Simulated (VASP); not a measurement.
# Al35N36 (a cell with a defect) in VASP: single point with PBE

Aim: the single point of Al35N36 (a cell with a defect) with PBE.

All numbers are computed with VASP 6.6.1; they aren't measurements. Logs are shortened: lines on timing, memory, paths and dates and some standing lists are left out, and cuts for length are marked.

## (1) The cell of the first run

The cell holds a defect, 71 atoms: a = 9.339 Å, b = 9.339 Å, c = 9.962 Å, α = 90.00°, β = 90.00°, γ = 120.00°.

## (2) Single point, PBE

INCAR reads:

```
SYSTEM = Al35N36
PREC = Accurate ; ENCUT = 520
EDIFF = 1E-6 ; ISMEAR = 0
SIGMA = 0.01 ; LREAL = Auto
LASPH = .True. ; NELM = 60
ALGO = Normal ; ISIF = 2
LWAVE = .False. ; LCHARG = .False.
GGA = PE ; NELECT = 288.0
NBANDS = 184 ; LUSENCCL = .False.
```

KPOINTS reads:

```
regular mesh
0
Gamma
  2 2 2
  0 0 0
```

POSCAR reads:

```
Al35N36
1.0
    9.3390000000      0.0000000000      0.0000000000
   -4.6695000000      8.0878112460      0.0000000000
    0.0000000000      0.0000000000      9.9620000000
Al N
35 36
Direct
    0.7777777778      0.8888888889     -0.0128725020
    0.7800615327      0.2183636816      0.4978427187
    0.7785304883      0.2228115229      0.0001456048
    0.7800615327      0.5616978511      0.4978427187
    0.7785304883      0.5557189654      0.0001456048
    0.1049688156      0.8866051340      0.4978427187
    0.1109477013      0.8881361784      0.0001456048
    0.1049688156      0.2183636816      0.4978427187
    0.1109477013      0.2228115229      0.0001456048
    0.1111111111      0.5555555556      0.4976086099
    0.1111111111      0.5555555556      0.0003289392
    0.4483029851      0.8866051340      0.4978427187
    0.4438551438      0.8881361784      0.0001456048
    0.4444444444      0.2222222222      0.4992835485
    0.4444444444      0.2222222222     -0.0003263843
    0.4483029851      0.5616978511      0.4978427187
    0.4438551438      0.5557189654      0.0001456048
    0.8874629340      0.7792037327      0.7467408258
    0.8871219934      0.7795446732      0.2539975413
    0.8874629340      0.1082592012      0.7467408258
    0.8871219934      0.1075773202      0.2539975413
    0.8882965117      0.4441482559      0.7478201967
    0.8876108839      0.4438054419      0.2534076893
    0.2225184108      0.7783701549      0.7478201967
    0.2228612247      0.7790557828      0.2534076893
    0.2210449119      0.1105224559      0.7483115268
    0.2214373568      0.1107186784      0.2505940417
    0.2225184108      0.4441482559      0.7478201967
    0.2228612247      0.4438054419      0.2534076893
    0.5584074654      0.7792037327      0.7467408258
    0.5590893465      0.7795446732      0.2539975413
    0.5561442107      0.1105224559      0.7483115268
    0.5559479883      0.1107186784      0.2505940417
    0.5561442107      0.4456217548      0.7483115268
    0.5559479883      0.4452293098      0.2505940417
    0.7777777778      0.8888888889      0.7210427791
    0.7777777778      0.8888888889      0.1824756488
    0.7773105575      0.2227000342      0.6908888507
    0.7764547360      0.2228013950      0.1891743454
    0.7773105575      0.5546105234      0.6908888507
    0.7764547360      0.5536533410      0.1891743454
    0.1120561433      0.8893561091      0.6908888507
    0.1130133257      0.8902119307      0.1891743454
    0.1120561433      0.2227000342      0.6908888507
    0.1130133257      0.2228013950      0.1891743454
    0.1111111111      0.5555555556      0.6903745796
    0.1111111111      0.5555555556      0.1917797185
    0.4439666325      0.8893561091      0.6908888507
    0.4438652717      0.8902119307      0.1891743454
    0.4444444444      0.2222222222      0.6910579216
    0.4444444444      0.2222222222      0.1903078303
    0.4439666325      0.5546105234      0.6908888507
    0.4438652717      0.5536533410      0.1891743454
    0.8921824185      0.7744842482      0.9413326535
    0.8981800069      0.7684866598      0.4345390629
    0.8921824185      0.1176981703      0.9413326535
    0.8981800069      0.1296933471      0.4345390629
    0.8893858272      0.4446929136      0.9396675456
    0.8865793404      0.4432896702      0.4430885541
    0.2219737531      0.7772808395      0.9396675456
    0.2233769965      0.7800873263      0.4430885541
    0.2225384868      0.1112692434      0.9397570597
    0.2234840925      0.1117420462      0.4409533672
    0.2219737531      0.4446929136      0.9396675456
    0.2233769965      0.4432896702      0.4430885541
    0.5489684964      0.7744842482      0.9413326535
    0.5369733196      0.7684866598      0.4345390629
    0.5553974233      0.1112692434      0.9397570597
    0.5549246204      0.1117420462      0.4409533672
    0.5553974233      0.4441281799      0.9397570597
    0.5549246204      0.4431825742      0.4409533672
```

Potentials or basis: VASP PAW PBE potentials, release 64 (Al, N).

Started as:

```sh
$ cat potpaw_PBE.64/Al/POTCAR potpaw_PBE.64/N/POTCAR > POTCAR
$ mpirun -np 1 vasp_std > vasp.out
```

OUTCAR:

```text
SYSTEM = Al35N36
   PREC = Accurate
   ENCUT = 520
   EDIFF = 1E-6
   ISMEAR = 0
   LREAL = Auto
   LASPH = .True.
   NELM = 60
   ISIF = 2
   GGA = PE
   NELECT = 288.0

 ion  position               nearest neighbor table
   1  0.778  0.889  0.987-  66 1.91  54 1.91  56 1.91  37 1.95  20 2.98  30 2.98  18 2.98  13 3.12
                             7 3.12  17 3.12   5 3.12   9 3.12   3 3.12  31 3.19  19 3.19  21 3.19
   2  0.780  0.218  0.498-  57 1.79  59 1.90  69 1.91  38 1.92  21 3.00   8 3.03  20 3.04  23 3.04
                            33 3.06  32 3.08  22 3.09  12 3.10  10 3.12  14 3.15   4 3.21
   3  0.779  0.223  0.000-  56 1.86  39 1.88  58 1.89  68 1.90  33 3.08  22 3.09  32 3.09  23 3.09
                             9 3.10  20 3.10  11 3.11   5 3.11  21 3.11  15 3.12   1 3.12  13 3.13
   4  0.780  0.562  0.498-  55 1.79  59 1.90  71 1.91  40 1.92  19 3.00   6 3.03  18 3.04  23 3.04
                            35 3.06  34 3.08  22 3.09  16 3.10  10 3.12  14 3.15   2 3.21
   5  0.779  0.556  0.000-  54 1.86  41 1.88  58 1.89  70 1.90  35 3.08  22 3.09  34 3.09  23 3.09
                             7 3.10  18 3.10  11 3.11   3 3.11  19 3.11  15 3.12   1 3.12  17 3.13
   6  0.105  0.887  0.498-  55 1.79  61 1.90  63 1.91  42 1.92  19 3.00   4 3.03  18 3.04  25 3.04
                            27 3.06  26 3.08  24 3.09   8 3.10  10 3.12  14 3.15  12 3.21
   7  0.111  0.888  0.000-  54 1.86  43 1.88  60 1.89  62 1.90  27 3.08  24 3.09  26 3.09  25 3.09
                             5 3.10  18 3.10  11 3.11  13 3.11  19 3.11  15 3.12   1 3.12   9 3.13
   8  0.105  0.218  0.498-  57 1.79  65 1.90  63 1.91  44 1.92  21 3.00   2 3.03  20 3.04  29 3.04
                            27 3.06  26 3.08  28 3.09   6 3.10  10 3.12  14 3.15  16 3.21
   9  0.111  0.223  0.000-  56 1.86  45 1.88  64 1.89  62 1.90  27 3.08  28 3.09  26 3.09  29 3.09
[... 75 lines left out ...]
  58  0.889  0.445  0.940-  11 1.89   5 1.89   3 1.89  22 1.91
  59  0.887  0.443  0.443-  23 1.89  10 1.90   4 1.90   2 1.90
  60  0.222  0.777  0.940-  11 1.89  13 1.89   7 1.89  24 1.91
  61  0.223  0.780  0.443-  25 1.89  10 1.90  12 1.90   6 1.90
  62  0.223  0.111  0.940-  15 1.89   9 1.90   7 1.90  26 1.91
  63  0.223  0.112  0.441-  14 1.88  27 1.90   6 1.91   8 1.91
  64  0.222  0.445  0.940-  11 1.89  17 1.89   9 1.89  28 1.91
  65  0.223  0.443  0.443-  29 1.89  10 1.90  16 1.90   8 1.90
  66  0.549  0.774  0.941-  13 1.86  17 1.86   1 1.91  30 1.94
  67  0.537  0.768  0.435-  12 1.79  16 1.79  31 1.81
  68  0.555  0.111  0.940-  15 1.89   3 1.90  13 1.90  32 1.91
  69  0.555  0.112  0.441-  14 1.88  33 1.90  12 1.91   2 1.91
  70  0.555  0.444  0.940-  15 1.89  17 1.90   5 1.90  34 1.91
  71  0.555  0.443  0.441-  14 1.88  35 1.90  16 1.91   4 1.91

  LATTYP: Found a hexagonal cell.
 ALAT       =     9.3390000000
 C/A-ratio  =     1.0667094978

  Lattice vectors:

 A1 = (   9.3390000000,   0.0000000000,   0.0000000000)
 A2 = (  -4.6695000000,   8.0878112460,   0.0000000000)
 A3 = (   0.0000000000,   0.0000000000,   9.9620000000)

Analysis of symmetry for initial positions (statically):
=====================================================================
 Subroutine PRICEL returns:
 Original cell was already a primitive cell.

 Routine SETGRP: Setting up the symmetry group for a
 hexagonal supercell.

 Subroutine GETGRP returns: Found  6 space group operations
 (whereof  2 operations were pure point group operations)
 out of a pool of 24 trial point group operations.

The static configuration has the point symmetry C_1h.
 The point group associated with its full space group is C_3v.

Analysis of symmetry for dynamics (positions and initial velocities):
=====================================================================
 Subroutine PRICEL returns:
 Original cell was already a primitive cell.

 Routine SETGRP: Setting up the symmetry group for a
 hexagonal supercell.

 Subroutine GETGRP returns: Found  6 space group operations
 (whereof  2 operations were pure point group operations)
 out of a pool of 24 trial point group operations.

The dynamic configuration has the point symmetry C_1h.
 The point group associated with its full space group is C_3v.

[... 184 lines left out ...]
     0.000000000  0.000000000  0.000000000

 Subroutine IBZKPT returns following result:
 ===========================================

 Found      4 irreducible k-points:

 Following reciprocal coordinates:
            Coordinates               Weight
  0.000000  0.000000  0.000000      1.000000
  0.500000  0.000000  0.000000      3.000000
  0.000000  0.000000  0.500000      1.000000
  0.500000  0.000000  0.500000      3.000000
   k-points           NKPTS =      4   k-points in BZ     NKDIM =      4   number of bands    NBANDS=    184
   number of dos      NEDOS =    301   number of ions     NIONS =     71
   total plane-waves  NPLWV = 392000
   dimension x,y,z NGX =    70 NGY =   70 NGZ =   80
   dimension x,y,z NGXF=   140 NGYF=  140 NGZF=  160
   ions per type =              35  36
   NGX,Y,Z   is equivalent  to a cutoff of  12.46, 12.46, 13.35 a.u.
   NGXF,Y,Z  is equivalent  to a cutoff of  24.92, 24.92, 26.70 a.u.
 SYSTEM =  Al35N36
   PREC   = accura    normal or accurate (medium, high low for compatibility)
   ISTART =      0    job   : 0-new  1-cont  2-samecut
   ICHARG =      2    charge: 1-file 2-atom 10-const
   ISPIN  =      1    spin polarized calculation?
   LNONCOLLINEAR =      F non collinear calculations
   LSORBIT =      F    spin-orbit coupling
   LASPH  =      T    aspherical Exc in radial PAW
   ENCUT  =  520.0 eV  38.22 Ry    6.18 a.u.  17.36 17.36 18.52*2*pi/ulx,y,z
   NELM   =     60;   NELMIN=  2; NELMDL= -5     # of ELM steps
   EDIFF  = 0.1E-05   stopping-criterion for ELM
   LREAL  =      T    real-space projection
   EDIFFG = 0.1E-04   stopping-criterion for IOM
   NSW    =      0    number of steps for IOM
   IBRION =     -1    ionic relax: 0-MD 1-quasi-New 2-CG
   NFREE  =      0    steps in history (QN), initial steepest desc. (CG)
   ISIF   =      2    stress and relaxation
   ISYM   =      2    0-nonsym 1-usesym 2-fastsym
   POTIM  = 0.5000    time-step for ionic-motion
   TEBEG  =    0.0;   TEEND  =   0.0 temperature during run
   PSTRESS=    0.0 pullay stress
   NELECT =     288.0000    total number of electrons
   NUPDOWN=      -1.0000    fix difference up-down
   EMIN   =  10.00;   EMAX   =-10.00  energy-range for DOS
   EFERMI =   0.00;   METHOD = LEGACY
   ISMEAR =     0;   SIGMA  =   0.01  broadening in eV -4-tet -1-fermi 0-gaus
   EFERMI_NEDOS =   21; number of points for ismear=-14 and -15
   IALGO  =     38    algorithm
   IMIX   =      4    mixing-type and parameters
     AMIX     =   0.40;   BMIX     =  1.00
     AMIX_MAG =   1.60;   BMIX_MAG =  1.00
  volume/ion in A,a.u.               =      10.60        71.52
  Fermi-wavevector in a.u.,A,eV,Ry     =   1.188629  2.246183 19.222843  1.412839
  Thomas-Fermi vector in A             =   2.324754
   LORBIT       =      0    0 simple, 1 ext, 2 COOP (PROOUT), +10 PAW based schemes
   GGA     = PE    functional components
   LHFCALC =     F    Hartree Fock is set to
   AEXX    =    0.0000 exact exchange contribution
   IVDW    =     0    specifies the selected vdW correction
   LEPSILON=     F    determine dielectric tensor
   LRPA    =     F    only Hartree local field effects (RPA)
 non-spin polarized calculation
 Gauss-broadening in eV      SIGMA  =   0.01
  energy-cutoff  :      520.00
  volume of cell :      752.45
 maximum number of plane-waves:     20287
 NGX is ok and might be reduce to    70
   NGX = 35   NGY = 35   NGZ = 37

 number of electron     287.9999979 magnetization

 Free energy of the ion-electron system (eV)
  ---------------------------------------------------
  ext. energy  EPLUGINS =         0.00000000
  ---------------------------------------------------
  free energy    TOTEN  =      -502.29139268 eV

  energy without entropy =     -502.29139268  energy(sigma->0) =     -502.29139268

 E-fermi :   7.3828     XC(G=0): -10.8657

 val. band max:        7.3171052943   @ k =   0.0000   0.0000   0.5000
 cond. band min:      10.0920917976   @ k =   0.0000   0.0000   0.0000
 fundamental gap:      2.7749865033
 Fermi energy:         7.3827865122

 k-point     1 :       0.0000    0.0000    0.0000
  band No.  band energies     occupation
      1      -9.4065      2.00000
      2      -8.5346      2.00000
      3      -8.4404      2.00000
      4      -8.3115      2.00000
      5      -8.2379      2.00000
      6      -8.2379      2.00000
[... 625 lines left out ...]
    155      11.7716      0.00000
    156      11.7834      0.00000
 [bands above 156 left out]

------------------------ aborting loop because EDIFF is reached ----------------------------------------

  FORCE on cell =-STRESS in cart. coord.  units (eV):
  Direction    XX          YY          ZZ          XY          YZ          ZX
  --------------------------------------------------------------------------------------
  -------------------------------------------------------------------------------------
  Total       50.3239502     50.3239502     48.0825426     -0.0000000      0.0000000     -0.0000000
  in kB      107.1537530    107.1537530    102.3811698     -0.0000000      0.0000000     -0.0000000
  external PRESSURE =     105.5628919 kB  Pullay stress =       0.0000000 kB

 VOLUME and BASIS-vectors are now :
 -----------------------------------------------------------------------------
  energy-cutoff  :      520.00
  volume of cell :      752.45
      direct lattice vectors                 reciprocal lattice vectors
     9.339000000  0.000000000  0.000000000     0.107077846  0.061821423 -0.000000000
    -4.669500000  8.087811246  0.000000000     0.000000000  0.123642846  0.000000000
     0.000000000  0.000000000  9.962000000     0.000000000 -0.000000000  0.100381450

 POSITION                                       TOTAL-FORCE (eV/Angst)
 -----------------------------------------------------------------------------------
      3.11300      7.18917      9.83376         0.000000     -0.000000      0.006329
      6.26535      1.76608      4.95951        -0.008236      0.004048      0.005380
      6.23028      1.80206      0.00145        -0.001416      0.003152      0.000747
      4.66215      4.54291      4.95951        -0.000612     -0.009156      0.005380
      4.67577      4.49455      0.00145         0.002022     -0.002802      0.000747
     -3.15970      7.17069      4.95951         0.007623      0.005108      0.005380
[... 63 lines left out ...]
      3.11300      3.59202      9.36186         0.000000     -0.000492     -0.000663
      3.11300      3.58438      4.39278         0.000000      0.003241      0.003649
 -----------------------------------------------------------------------------------
    total drift:                               -0.000011     -0.000007      0.019441

  FREE ENERGIE OF THE ION-ELECTRON SYSTEM (eV)
  ---------------------------------------------------
  free  energy   TOTEN  =      -502.2913926781 eV

  energy  without entropy=     -502.2913926781  energy(sigma->0) =     -502.29139268
```

Run time: 2.4 min. Hardware: 1 × NVIDIA H100 80GB with 1 thread of AMD EPYC 7R13 (Zen 3), shared host; peak memory 1.8 GiB.

What came out:

| Quantity | Value |
| --- | --- |
| Free energy | -502.2914 eV |
| Largest force | 0.014 eV/Å |

Forces on the atoms (eV/Å):
```
Al   0.000  0.000  0.006
Al  -0.008  0.004  0.005
Al  -0.001  0.003  0.001
Al  -0.001 -0.009  0.005
Al   0.002 -0.003  0.001
Al   0.008  0.005  0.005
Al   0.003  0.000  0.001
Al   0.008  0.004  0.005
Al   0.001  0.003  0.001
Al   0.000  0.000  0.005
Al   0.000  0.000  0.000
Al  -0.008  0.005  0.005
Al  -0.003  0.000  0.001
Al   0.000  0.000  0.000
Al   0.000  0.000  0.001
Al   0.001 -0.009  0.005
Al  -0.002 -0.003  0.001
Al   0.010 -0.006 -0.007
Al   0.000  0.000 -0.002
Al   0.000  0.012 -0.007
Al   0.000  0.000 -0.002
Al   0.001  0.001 -0.001
Al   0.002  0.001  0.000
Al   0.000 -0.002 -0.001
Al   0.000 -0.003  0.000
Al   0.001  0.001  0.003
Al  -0.001 -0.001  0.000
Al  -0.001  0.001 -0.001
Al  -0.002  0.001  0.000
Al  -0.010 -0.006 -0.007
Al   0.000  0.000 -0.002
Al  -0.001  0.001  0.003
Al   0.001 -0.001  0.000
Al   0.000 -0.001  0.003
Al   0.000  0.001  0.000
N    0.000  0.000  0.000
N    0.000  0.000  0.003
N    0.003 -0.002 -0.003
N    0.001 -0.001  0.000
N    0.000  0.004 -0.003
N    0.000  0.001  0.000
N   -0.003 -0.002 -0.003
N   -0.001  0.000  0.000
N   -0.003 -0.002 -0.003
N   -0.001 -0.001  0.000
N    0.000  0.000  0.000
N    0.000  0.000  0.001
N    0.003 -0.002 -0.003
N    0.001  0.000  0.000
N    0.000  0.000 -0.003
N    0.000  0.000  0.001
N    0.000  0.004 -0.003
N    0.000  0.001  0.000
N   -0.001  0.000 -0.002
N    0.002 -0.001 -0.003
N    0.000 -0.001 -0.002
N    0.000  0.002 -0.003
N   -0.002 -0.001 -0.001
N   -0.003 -0.002  0.001
N    0.000  0.002 -0.001
N    0.000  0.004  0.001
N    0.000  0.000 -0.001
N   -0.003 -0.002  0.004
N    0.002 -0.001 -0.001
N    0.003 -0.002  0.001
N    0.001  0.000 -0.002
N   -0.002 -0.001 -0.003
N    0.000  0.000 -0.001
N    0.003 -0.002  0.004
N    0.000  0.000 -0.001
N    0.000  0.003  0.004
```

Caveat: the cell carries a net charge on a neutralising background, which shifts energy and pressure; the cell is charged against a uniform background, so pressure and absolute levels hang on convention.
